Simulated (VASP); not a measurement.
Given:

```
WO3
1.0
    3.78966     0.00000     0.00000
    0.00000     3.78966     0.00000
    0.00000     0.00000     3.78966
W O
1 3
Direct
  0.00000   0.00000   0.00000
  0.00000   0.00000   0.50000
  0.50000   0.00000   0.00000
  0.00000   0.50000   0.00000
```

Calculation: LDA (Ceperley-Alder, Perdew-Zunger), VASP's LDA PAW potentials (set 64) (plane waves; VASP). Settings: 520 eV cut-off, 6×6×6 Γ-centred mesh, Gaussian smearing of 0.010 eV, potentials W_sv O.

The dielectric response may not be converged in the k-mesh; for small gaps it tends to come out too large.

The job: WO$_{3}$ (space group Pm-3m), 4 atoms, LDA, DFPT for ε and Born charges (no phonon modes), 520 eV, 6×6×6 Γ-centred mesh. Roughly how much core time does it take on a busy server core?

About 4 core-minutes (one run on a shared machine, a rough figure). It had 20 irreducible k-points, 20 bands, up to 1492 plane waves and 134 electronic steps.

The structure comes from a computed database's WO3 entry (Pm-3m); how it stands against other phases isn't given here. It was relaxed first.
